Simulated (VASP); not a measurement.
Method: PBE GGA, VASP's PBE PAW potentials (set 64) (plane waves; VASP).

VASP ran on this input.

INCAR:
```
# general
SYSTEM  = TaS2
PREC    = Accurate
ENCUT   = 300   # plane-wave cut-off (eV)
LREAL   = .FALSE.   # projection in real space or not
LASPH   = .TRUE.   # aspherical one-centre terms

# electronic loop
EDIFF   = 1E-6   # SCF stop (eV)
NELM    = 100   # most electronic steps
ALGO    = Normal   # blocked Davidson
LMAXMIX = 6

# smearing
ISMEAR  = -1   # Fermi-Dirac
SIGMA   = 0.1

# functional
GGA     = PE   # PBE

# ions
ISIF    = 2   # forces and stress, cell fixed

# output
LWAVE   = .FALSE.
LCHARG  = .FALSE.
```

**POSCAR**
```
TaS2
3.382860
  1.0000000000   0.0000000000   0.0000000000
 -0.5000000000   0.8660254932   0.0000000000
  0.0000000000   0.0000000000   1.8233033587
Ta S
1 2
Cart
  0.0000000000   0.0000000000   0.0000000000
  0.5000005000   0.2886748757   1.3752812574
 -0.0000005000   0.5773506175   0.4480221013
```

File KPOINTS:
```
Automatic
0
gamma
  15 15 7
0 0 0
```

POTCAR, in this order: Ta_pv S (PBE.64 set). Program: vasp_std.

Task: What will the output report for the number of irreducible k-points (NKPTS), largest plane-wave count, number of space-group operations, FFT grid (NGX, NGY, NGZ)?

Result: 
| Quantity | Result |
|---|---|
| number of irreducible k-points (NKPTS) | 165 |
| largest plane-wave count | 736 |
| number of space-group operations | 12 |
| FFT grid (NGX, NGY, NGZ) | 20 × 20 × 36 |

The structure comes from a computed database's TaS2 entry (P-3m1); how it stands against other phases isn't given here. The cell was not relaxed at this level. The electron count is odd and the run is not spin-polarised, which forces a metal.
